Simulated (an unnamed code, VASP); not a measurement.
# SnO2 in two plane-wave programs

Aim: how closely do two programs agree when they are given the same cell, functional and k mesh? Of the first pair: The structure shown is the start of the unnamed-code relaxation below; VASP solves that cell, so the two are compared at the walk's first step.

Program: the unnamed code. Level of theory: plane waves, with VASP 6.6.1 beside it; PBE. Results are calculated unless marked as measured.

### Step 1. The starting structure

The cell holds 3 atoms: 1 Sn and 2 O. Its edges and angles: a = 3.101 Å, b = 3.078 Å, c = 28.700 Å, α = 90.0°, β = 90.0°, γ = 120.2°. Vacuum lies along c.

As a file:

```cif
data_structure
_symmetry_space_group_name_H-M 'P 1'
_symmetry_Int_Tables_number 1
_cell_length_a 3.1014
_cell_length_b 3.0782
_cell_length_c 28.7000
_cell_angle_alpha 90.000
_cell_angle_beta 90.000
_cell_angle_gamma 120.250
_cell_volume 236.68
loop_
_atom_site_label
_atom_site_type_symbol
_atom_site_fract_x
_atom_site_fract_y
_atom_site_fract_z
_atom_site_occupancy
Sn1 Sn 0.33333 0.66667 0.34843 1
O2 O 0.66667 0.33333 0.39130 1
O3 O 0.66667 0.33333 0.30557 1
```

### Step 2. The unnamed code: relaxation, PBE

The unnamed code runs on its PAW soft_1 files.

The two programs are compared at the cell with which this relaxation starts, whose forces are those of its first step.

input.yaml reads:

```yaml
crystal:
  lattice:
    - [3.1014260212, 0.0, 0.0]
    - [-1.5507130106, 2.6590545851, 0.0]
    - [0.0, 0.0, 28.7]
  atoms:
    - { symbol: Sn, position: [0.3333333333, 0.6666666667, 0.3484320557] }
    - { symbol: O, position: [0.6666666667, 0.3333333333, 0.3912986974] }
    - { symbol: O, position: [0.6666666667, 0.3333333333, 0.3055654141] }
  periodic: [true, true, false]
kpoints:
  mp_grid: { grid: [12, 12, 1] }
hamiltonian:
  xc: pbe
  pseudopotentials: { kind: paw, paw: { folder: soft_1 } }
scf:
  occupations: { method: gaussian, width: 0.02 }
output:
  forces: true
  stress: true
  eigenvalues: true
relax:
  adjacent_minimum: "off"
  f_tol: 0.001
  max_steps: 60
```

Command:

```
$ dft run input.yaml --threads 4 --pin off --max-ram 16384MiB --backend cpu --events-out ev --progress --plain --runs-dir out
```

Numbers of over 12 decimals in the logs are rounded to 6 here.

Output:

```text
Warning: output.stress: scf.convergence.dr2_threshold = 1e-9 eV (the default of a walk held to its f_tol) is looser than the 3e-10 eV advised for a printed stress (1e-10 eV for each atom of the cell: 3). What an SCF threshold leaves in a stress goes as its square root, and in the free energy as the threshold itself, and one threshold admits the most on a small cell: [figures from the program's tests cut] Every solve  [...]
Engine: dft, aarch64-unknown-linux-gnu
Pseudopotentials: kind: paw
Pseudopotential: Sn, paw, valence charge 14, recommended cutoff 420 eV (normal), soft_1/Sn.paw
Pseudopotential: O, paw, valence charge 6, recommended cutoff 420 eV (normal), soft_1/O.paw
Functional definition: PBE
  parameter kappa = 0.804
  parameter beta = 0.066725
  exchange = pbe_x(kappa = kappa, mu = beta*pi^2/3)
  correlation = pbe_c(beta = beta)
Crystal: 3 atoms, lattice volume = 236.685 Å³
Basis set: ecut = 420 eV, 4603 PW (Γ), exchange–correlation on 48×48×384 points (8 copies of the dense FFT grid, shifted against one another)
Bands: 17, of which v1, the nominal top of the filled ones, is band 13 counted from 1 (12 counted from 0)
Symmetry: 4 space group operations
Space group: Amm2 (ITA 38), of the structure as read, at distance tolerance 6.2e-5 Å
k-points: 43 of 144 (time reversal used)
Non-local potential: Sn, projectors of the file, l = 0: 2, l = 1: 2, l = 2: 2, l = 3: 1
Non-local potential: O, projectors of the file, l = 0: 2, l = 1: 2, l = 2: 1
PAW form: soft (Blöchl's): semilocal exchange-correlation on the pseudo side does not see the compensation charge
PAW one-centre angular grid: Sn, 590 points (default); XC on 64 Gauss nodes
PAW one-centre angular grid: O, 110 points (default); XC on 64 Gauss nodes
Initial density: superposition of atomic densities (neutral atoms: chi_scale 0, normalization atom)
Initial wavefunctions: pseudopotential atomic-orbital guess
Functional: x = pbe(κ = 0.804, μ = 0.219515), c = pbe(β = 0.066725)
SCF iter   1: F=—  HF=-7160.083612 eV  |F-HF|=—  |Δ(HF+E_count)|=         —  Δρ=6.24e-2  dr2=1.11e1  ethr=3.10e-3  ⟨swp⟩=12.1  Hψ=6325  notcnv=0
preconditioner: auto → none  [insulator: Δε(μ)=2.489 eV  Ē_g=18.720 eV  σ=0.020 eV  W_gap=1.00  n_scr=16 (ndim 8)  ℏωp=12.3 eV  f_vac=0.799  D(μ)=0.00/eV (n_scr^D=0)  ε∞_Penn≈1.4]
SCF iter   2: F=—  HF=-7158.546854 eV  |F-HF|=—  |Δ(HF+E_count)|=    1.54e0  Δρ=5.30e-2  dr2=5.41e0  ethr=3.10e-3  ⟨swp⟩=6.3  Hψ=3089  notcnv=0
preconditioner: auto → LDOS  [insulator: Δε(μ)=0.325 eV  Ē_g=19.013 eV  σ=0.020 eV  W_gap=0.65  n_scr=16 (ndim 8)  ℏωp=12.3 eV  f_vac=0.807  D(μ)=1.43/eV (n_scr^D=8)  ε∞_Penn≈1.4  β→1.0]
SCF iter   3: F=—  HF=-7157.153669 eV  |F-HF|=—  |Δ(HF+E_count)|=    1.39e0  Δρ=5.71e-3  dr2=5.01e-2  ethr=3.10e-3  ⟨swp⟩=5.2  Hψ=2742  notcnv=0
SCF iter   4: F=—  HF=-7157.148956 eV  |F-HF|=—  |Δ(HF+E_count)|=   4.71e-3  Δρ=7.58e-4  dr2=1.59e-3  ethr=1.93e-4  ⟨swp⟩=3.8  Hψ=2093  notcnv=0
SCF iter   5: F=—  HF=-7157.148536 eV  |F-HF|=—  |Δ(HF+E_count)|=   4.20e-4  Δρ=1.99e-4  dr2=3.43e-5  ethr=6.10e-6  ⟨swp⟩=3.7  Hψ=1927  notcnv=0
SCF iter   6: F=—  HF=-7157.148611 eV  |F-HF|=—  |Δ(HF+E_count)|=   7.48e-5  Δρ=4.14e-5  dr2=2.59e-6  ethr=1.32e-7  ⟨swp⟩=3.6  Hψ=1991  notcnv=0
SCF iter   7: F=—  HF=-7157.148615 eV  |F-HF|=—  |Δ(HF+E_count)|=   3.72e-6  Δρ=9.40e-6  dr2=1.24e-7  ethr=9.95e-9  ⟨swp⟩=3.1  Hψ=1688  notcnv=0
SCF iter   8: F=-7157.148615 eV  HF=-7157.148615 eV  |F-HF|=4.25e-8  |Δ(HF+E_count)|=   4.18e-8  Δρ=1.72e-6  dr2=3.45e-9  ethr=3.85e-10  ⟨swp⟩=13.5  Hψ=5477  notcnv=0
SCF 1 converged in 8 iterations: F = -7157.148615 eV  dr2 = 3.45e-9
  greatest PAW one-centre occupation: 0.995 electrons in one spin orbital (limit 2), on the Sn atom at site 0 (counted from 0), in its partial waves of l = 2
relax step   1: F+E_penalty+E_count = -7157.14861464 eV  Δ(F+E_penalty+E_count) = +0.000e0 eV  max|allowed force component| = 4.341e-2 eV/Å  Δτ_max = 0.0000 Å  (8 SCF iters, dr2 threshold 1.00e-7 eV, accepted)
[...]
relax step   2: F+E_penalty+E_count = -7157.14870629 eV  Δ(F+E_penalty+E_count) = -9.165e-5 eV  max|allowed force component| = 2.507e-2 eV/Å  Δτ_max = 0.0024 Å  (5 SCF iters, dr2 threshold 1.18e-7 eV, accepted)
[...]
relax step   3: F+E_penalty+E_count = -7157.14873840 eV  Δ(F+E_penalty+E_count) = -3.211e-5 eV  max|allowed force component| = 1.721e-2 eV/Å  Δτ_max = 0.0007 Å  (4 SCF iters, dr2 threshold 3.93e-8 eV, accepted)
[...]
relax step   4: F+E_penalty+E_count = -7157.14875466 eV  Δ(F+E_penalty+E_count) = -1.627e-5 eV  max|allowed force component| = 3.636e-4 eV/Å  Δτ_max = 0.0011 Å  (4 SCF iters, dr2 threshold 9.88e-8 eV, accepted)
[...]
relax step   5: F+E_penalty+E_count = -7157.14875467 eV  Δ(F+E_penalty+E_count) = -6.153e-9 eV  max|allowed force component| = 4.440e-4 eV/Å  Δτ_max = 0.0000 Å  (4 SCF iters, accepted)
SCF converged after 4 iterations
Free energy (F): -7157.148755 eV
Harris-Foulkes:  -7157.148755 eV  (|F-HF|=4.37e-11)
Internal energy: -7157.148755 eV  (E = F + TS)
E sigma→0 (E₀):  -7157.148755 eV
Fermi energy:    -8.130515 eV
--- Per-component energies (eV) ---
  E_band       = -526.540744
  E_kinetic    = 503.978442
  E_local      = -46517.369854  (includes V_loc(G=0)·N_el)
  E_nonlocal   = 249.503873
  E_hartree    = 22955.866140
  E_xc         = -267.654960
  E_vxc        = -261.411291  (∫ρ·V_xc dr)
  E_paw        = -4696.852722  (= ΣΔE_a)
  E_vpaw       = -412.975683  (= ΣTr[D̂ρ^β])
  E_aug_tail   = 0.001691  (compensation charges beyond the density's cutoff)
  E_ewald      = 20615.378635
  E_smearing   = -0.000000  (= −TS)
  E_closure    = 0.000000  (closes the sum)
  Σ components = -7157.148755   (vs F -7157.148755, Δ=0.00e0)
--- Forces (eV/Å), atoms counted from 1 ---
  atom   1  Sn    -0.00000000    -0.00044270     0.00000000
  atom   2  O      0.00000000     0.00022336     0.00025667
  atom   3  O      0.00000000     0.00022336    -0.00025667
  max |Σ_I F_I| component: 4.01e-6 eV/Å
--- 2D stress c σ (N/m, compression-positive) ---
        0.524249       0.000000       0.000000
        0.000000       1.570279       0.000000
        0.000000       0.000000       0.000000
  P = ½ c Tr σ = 1.0473 N/m
--- Band table (eV; the first three rows and the last of 43) ---
  k-point 0: bands = [... 9 lower, -9.7942, -9.2923, -9.2554, -9.1833, -7.7735, -2.6920, -0.3390, -0.0998]
  k-point 1: bands = [... 9 lower, -9.9427, -9.5260, -9.3052, -9.1391, -7.3533, -2.3523, -0.2127, 0.0469]
  k-point 2: bands = [... 9 lower, -10.2016, -10.1628, -9.3405, -9.0270, -6.5861, -1.5186, -0.0677, 0.3226]
  k-point 42: bands = [... 9 lower, -11.7290, -11.5538, -10.0250, -8.5628, -4.4031, -2.9757, 1.0993, 1.5455]
--- Relaxed structure (5 steps of the walk, 5 accepted, 0 SCFs on fresh bases) ---
  F+E_penalty+E_count = -7157.14875467 eV   max|allowed force component| = 4.440e-4 eV/Å
  cell:  # Å, volume = 236.6849 Å³
    - [3.1014260212, 0.0, 0.0]
    - [-1.5507130106, 2.6590545851, 0.0]
    - [0.0, 0.0, 28.7]
  atoms:
    - { symbol: Sn, position: [0.332819, 0.665638, 0.348432] }
    - { symbol: O, position: [0.666924, 0.333848, 0.391350] }
    - { symbol: O, position: [0.666924, 0.333848, 0.305514] }
```

The job ended after 22 s (4 threads of Arm Neoverse V1, shared host; peak memory 0.58 GiB).

In the SCF lines HF is the Harris–Foulkes energy and dr2 the Hartree energy of the density residual, in eV; the loop may stop once dr2 is under the threshold and the program's other checks hold. Hψ counts applications of the Hamiltonian.

### Step 3. VASP: single point, PBE, start cell, pair 1

The same cell, functional, mesh and smearing now go to VASP, with its own data sets.

Lines of VASP's logs that name or quote its potential files are left out.

INCAR reads:

```
SYSTEM = SnO2
PREC = Accurate
ENCUT = 520
EDIFF = 1E-06
NELM = 120
ISMEAR = 0
SIGMA = 0.02
LREAL = .FALSE.
ALGO = Normal
GGA = PE
NBANDS = 19
LORBIT = 11
LWAVE = .FALSE.
LCHARG = .FALSE.
ISIF = 2
LDIPOL = .TRUE.
IDIPOL = 3
DIPOL = 0.5 0.5 0.348
LVHAR = .TRUE.
LASPH = .TRUE.
GGA_COMPAT = .FALSE.
EFERMI = MIDGAP
NELMDL = -8
KPAR = 2
```

POSCAR reads:

```
SnO2
1.0
    3.1014260212      0.0000000000      0.0000000000
   -1.5507130106      2.6590545851      0.0000000000
    0.0000000000      0.0000000000     28.7000000000
Sn O
1 2
Direct
    0.3333333227      0.6666666453      0.3484320557
    0.6666667519      0.3333335107      0.3912987108
    0.6666667519      0.3333335107      0.3055654007
```

KPOINTS reads:

```
Automatic mesh
0
Gamma
12 12 1
0 0 0
```

PAW data sets: Sn_d and O (PBE family, release 64).

Command:

```
$ mpirun -np 2 vasp_std
```

Output:

```text
[banner, memory and clock lines left out]
running    2 mpi-ranks, on    1 nodes
 distrk:  each k-point on    1 cores,    2 groups
 distr:  one band on    1 cores,    1 groups

 POSCAR found type information on POSCAR SnO
 POSCAR found :  2 types and       3 ions
 LDA part: xc-table for (Slater+PW92), standard interpolation
 POSCAR, INCAR and KPOINTS ok, starting setup
 FFT: planning ... GRIDC
 FFT: planning ... GRID_SOFT
 FFT: planning ... GRID
 WAVECAR not read
 entering main loop
       N       E                     dE             d eps       ncg     rms          rms(c)
DAV:   1     0.241465008742E+03    0.24147E+03   -0.11700E+04  1850   0.113E+03
DAV:   2     0.147107443584E+02   -0.22675E+03   -0.21887E+03  2296   0.275E+02
DAV:   3    -0.186653227208E+02   -0.33376E+02   -0.32980E+02  1925   0.129E+02
DAV:   4    -0.196819961500E+02   -0.10167E+01   -0.10160E+01  2391   0.272E+01
DAV:   5    -0.196965465860E+02   -0.14550E-01   -0.14550E-01  2174   0.334E+00
DAV:   6    -0.196971488679E+02   -0.60228E-03   -0.60228E-03  2325   0.633E-01
DAV:   7    -0.196971771449E+02   -0.28277E-04   -0.28277E-04  2382   0.108E-01
DAV:   8    -0.196971773030E+02   -0.15807E-06   -0.15812E-06  2025   0.879E-03    0.103E+01
DAV:   9    -0.167667434756E+02    0.29304E+01   -0.14913E+01  2592   0.662E+01    0.434E+00
DAV:  10    -0.167551381524E+02    0.11605E-01   -0.10441E+00  1773   0.789E+00    0.220E+00
DAV:  11    -0.167253830443E+02    0.29755E-01   -0.14019E-01  2280   0.305E+00    0.716E-01
DAV:  12    -0.167203956643E+02    0.49874E-02   -0.18066E-02  2616   0.187E+00    0.143E-01
DAV:  13    -0.167212344221E+02   -0.83876E-03   -0.25962E-03  2117   0.493E-01    0.504E-02
DAV:  14    -0.167213560860E+02   -0.12166E-03   -0.47963E-04  2747   0.274E-01    0.215E-02
DAV:  15    -0.167214739508E+02   -0.11786E-03   -0.64328E-05  2243   0.669E-02    0.101E-02
DAV:  16    -0.167215497305E+02   -0.75780E-04   -0.12277E-05  2266   0.259E-02    0.422E-03
DAV:  17    -0.167216793990E+02   -0.12967E-03   -0.33105E-05  2256   0.405E-02    0.595E-03
DAV:  18    -0.167216977400E+02   -0.18341E-04   -0.19694E-06  1917   0.169E-02    0.232E-03
DAV:  19    -0.167217164547E+02   -0.18715E-04   -0.21162E-06  1785   0.131E-02    0.942E-04
DAV:  20    -0.167217204119E+02   -0.39572E-05   -0.28923E-07  1765   0.539E-03    0.493E-04
DAV:  21    -0.167217219387E+02   -0.15268E-05   -0.76091E-08  1703   0.177E-03    0.193E-04
DAV:  22    -0.167217223503E+02   -0.41157E-06   -0.23052E-08  1687   0.962E-04
   1 F= -.16721722E+02 E0= -.16721722E+02  d E =-.652854-127
```

Hardware: 2 MPI ranks of AMD EPYC 9R45 (Zen 5), shared host.

From OUTCAR (step 3):

```text
ion  position               nearest neighbor table
   1  0.333  0.667  0.348-   3 2.16   2 2.16   3 2.17   2 2.17   3 2.17   2 2.17
   2  0.667  0.333  0.391-   1 2.16   1 2.17   1 2.17
   3  0.667  0.333  0.306-   1 2.16   1 2.17   1 2.17

  LATTYP: Found a base centered orthorhombic cell.
 ALAT       =     3.1014260212
 B/A-ratio  =     1.7147302995
 C/A-ratio  =     9.2538077013

 Subroutine GETGRP returns: Found  4 space group operations
 (whereof  2 operations were pure point group operations)

The static configuration has the point symmetry C_1h.
 The point group associated with its full space group is C_2v.

 Found     43 irreducible k-points:

   k-points           NKPTS =     43   k-points in BZ     NKDIM =     43   number of bands    NBANDS=     19

   dimension x,y,z NGX =    24 NGY =   24 NGZ =  216
   dimension x,y,z NGXF=    48 NGYF=   48 NGZF=  432

   ENCUT  =  520.0 eV  38.22 Ry    6.18 a.u.   5.77  5.72 53.36*2*pi/ulx,y,z

   NELECT =      26.0000    total number of electrons

 k-points in reciprocal lattice and weights: Automatic mesh
   0.00000000  0.00000000  0.00000000       0.007
   0.08333333  0.00000000  0.00000000       0.028
   0.16666667  0.00000000  0.00000000       0.028
   0.25000000  0.00000000  0.00000000       0.028
   0.33333333  0.00000000  0.00000000       0.028
   0.41666667  0.00000000  0.00000000       0.028
   0.50000000  0.00000000  0.00000000       0.014
   0.00000000  0.08333333  0.00000000       0.014
   0.08333333  0.08333333  0.00000000       0.028
[...]
0.16666667  0.41666667  0.00000000       0.014
   0.00000000  0.50000000  0.00000000       0.007

 dipolmoment           0.000000      0.000000     -0.000003 electrons x Angstroem

 average (electrostatic) potential at core
       1-112.3722       2 -80.2922       3 -80.2922

 E-fermi :  -5.9165

 k-point     1 :       0.0000    0.0000    0.0000
  band No.  band energies     occupation
    ...
      9      -7.6266      2.00000
     10      -7.5897      2.00000
     11      -7.0784      2.00000
     12      -7.0429      2.00000
     13      -6.9484      2.00000
     14      -5.5792      0.00000
     15      -0.4763      0.00000
     16       1.8921      0.00000
     17       2.1343      0.00000
     18       2.2529      0.00000
    ...

 k-point     2 :       0.0833    0.0000    0.0000
  band No.  band energies     occupation
    ...
      9      -8.0275      2.00000
     10      -7.6917      2.00000
     11      -7.3399      2.00000
     12      -7.0624      2.00000
     13      -6.9049      2.00000
     14      -5.1560      0.00000
     15      -0.1385      0.00000
     16       2.0159      0.00000
     17       2.2788      0.00000
     18       2.3952      0.00000
    ...

 k-point     3 :       0.1667    0.0000    0.0000
  band No.  band energies     occupation
    ...
      9      -8.7434      2.00000
     10      -7.9746      2.00000
     11      -7.9410      2.00000
     12      -7.0941      2.00000
     13      -6.7943      2.00000
     14      -4.3809      0.00000
     15       0.6933      0.00000
     16       2.1006      0.00000
     17       2.5385      0.00000
     18       2.7095      0.00000
    ...

  Total        0.4449832      1.0262002      0.2082958      0.0000000      0.0000000      0.0000000
  in kB        3.0121988      6.9465970      1.4100047      0.0000000      0.0000000      0.0000000
  external PRESSURE =       3.7896002 kB  Pullay stress =       0.0000000 kB

  energy-cutoff  :      520.00
  volume of cell :      236.68
      direct lattice vectors                 reciprocal lattice vectors
     3.101426021  0.000000000  0.000000000     0.322432324  0.188036757  0.000000000
    -1.550713011  2.659054585  0.000000000     0.000000000  0.376073513  0.000000000
     0.000000000  0.000000000 28.700000000     0.000000000  0.000000000  0.034843206

 POSITION                                       TOTAL-FORCE (eV/Angst)
 -----------------------------------------------------------------------------------
      0.00000      1.77270     10.00000        -0.000000     -0.047849     -0.000000
      1.55071      0.88635     11.23027         0.000000      0.023925      0.108652
      1.55071      0.88635      8.76973         0.000000      0.023925     -0.108652
 -----------------------------------------------------------------------------------
    total drift:                                0.000025     -0.000026     -0.000020

  FREE ENERGIE OF THE ION-ELECTRON SYSTEM (eV)
  ---------------------------------------------------
  free  energy   TOTEN  =       -16.7217223503 eV

  energy  without entropy=      -16.7217223503  energy(sigma->0) =      -16.72172235

 vacuum level on the upper side and lower side of the slab         2.233         2.233

 total charge
# of ion       s       p       d       tot
------------------------------------------
    1        0.957   1.040  10.255  12.251
    2        1.593   3.346   0.000   4.939
    3        1.593   3.346   0.000   4.939
--------------------------------------------------
tot          4.142   7.732  10.255  22.129

[... 3 further parts left out ...]
```

The run ends at a pressure of 0.38 GPa, with forces up to 0.11 eV/Å.

### Step 4. Side by side

Known differences besides the potentials themselves: the unnamed code cuts the interaction across the vacuum, VASP repeats the sheet with a dipole correction (LDIPOL); the cutoff is 420 eV in the unnamed code and 520 eV in VASP. Total energies have different zeros and are not compared.

Forces (eV/Å; atoms numbered as in POSCAR):

| atom | unnamed code x, y, z | VASP x, y, z |
| --- | --- | --- |
| Sn1 | 0.000, -0.043, 0.000 | 0.000, -0.048, 0.000 |
| O2 | 0.000, 0.022, 0.034 | 0.000, 0.024, 0.109 |
| O3 | 0.000, 0.022, -0.034 | 0.000, 0.024, -0.109 |

The forces differ by 35 meV/Å r.m.s., which is 64.1 % of the r.m.s. force of 0.055 eV/Å (both taken over all components). Where the cell holds vacuum, a pressure given here is an average over it and none of the material.

### Step 5. The unnamed code: relaxation, PBE

This run makes the geometry at which the two programs are then compared.

The structure compared here is the end of the unnamed-code relaxation.

This is the run of step 2 again, met here at its other cell.

### Step 6. VASP: single point, PBE, relaxed atoms in a fixed cell, pair 2

The same cell, functional, mesh and smearing now go to VASP, with its own data sets.

INCAR is that of step 3.

POSCAR reads:

```
SnO2
1.0
    3.1014260212      0.0000000000      0.0000000000
   -1.5507130106      2.6590545851      0.0000000000
    0.0000000000      0.0000000000     28.7000000000
Sn O
1 2
Direct
    0.3328189903      0.6656379806      0.3484320557
    0.6669238382      0.3338476763      0.3913497881
    0.6669238382      0.3338476763      0.3055143234
```

KPOINTS is that of step 3.

Command:

```
$ mpirun -np 2 vasp_std
```

Output:

```text
[... set-up lines as in an earlier step ...]
 entering main loop
       N       E                     dE             d eps       ncg     rms          rms(c)
DAV:   1     0.241419658316E+03    0.24142E+03   -0.11700E+04  1850   0.113E+03
DAV:   2     0.147173543524E+02   -0.22670E+03   -0.21881E+03  2293   0.275E+02
DAV:   3    -0.186774478431E+02   -0.33395E+02   -0.33000E+02  1933   0.129E+02
DAV:   4    -0.196780001462E+02   -0.10006E+01   -0.99987E+00  2388   0.270E+01
[...]
DAV:  20    -0.167220937570E+02   -0.39904E-05   -0.28938E-07  1757   0.540E-03    0.495E-04
DAV:  21    -0.167220952604E+02   -0.15033E-05   -0.75109E-08  1706   0.177E-03    0.199E-04
DAV:  22    -0.167220956752E+02   -0.41482E-06   -0.23854E-08  1684   0.109E-03
   1 F= -.16722096E+02 E0= -.16722096E+02  d E =-.768082-130
```

From OUTCAR (step 6):

```text
  Total        0.4521642      0.9931875      0.1247866      0.0000000      0.0000000      0.0000000
  in kB        3.0608086      6.7231262      0.8447107      0.0000000      0.0000000      0.0000000
  external PRESSURE =       3.5428819 kB  Pullay stress =       0.0000000 kB

 POSITION                                       TOTAL-FORCE (eV/Angst)
 -----------------------------------------------------------------------------------
     -0.00000      1.76997     10.00000         0.000000     -0.003673      0.000000
      1.55071      0.88772     11.23174        -0.000000      0.001837      0.074737
      1.55071      0.88772      8.76826        -0.000000      0.001837     -0.074737
 -----------------------------------------------------------------------------------
    total drift:                               -0.000000      0.000004     -0.000019

  FREE ENERGIE OF THE ION-ELECTRON SYSTEM (eV)
  ---------------------------------------------------
  free  energy   TOTEN  =       -16.7220956752 eV

  energy  without entropy=      -16.7220956752  energy(sigma->0) =      -16.72209568

[... 2 parts as in an earlier step ...]

[... 1 further part left out ...]
[key lines of the parts left out:]
E-fermi :  -5.9190
```

The run ends at a pressure of 0.35 GPa, with forces up to 0.075 eV/Å.

[end of part 1 of 2]

[Lines on the potential files, build, host, timing and source positions are cut from VASP's logs without a mark.]

[Logs are printed without paths, hosts, clocks, repeated set-up lines and the standing remarks that a program may print on its own settings, such as how far it seeks lower states.]

[Hosts, paths, dates, database ids (printed as entryN), source tags and the programs' standing remarks are cut or masked in the printed files.]

[VASP runs that did not converge can be left out without a line of their own.]
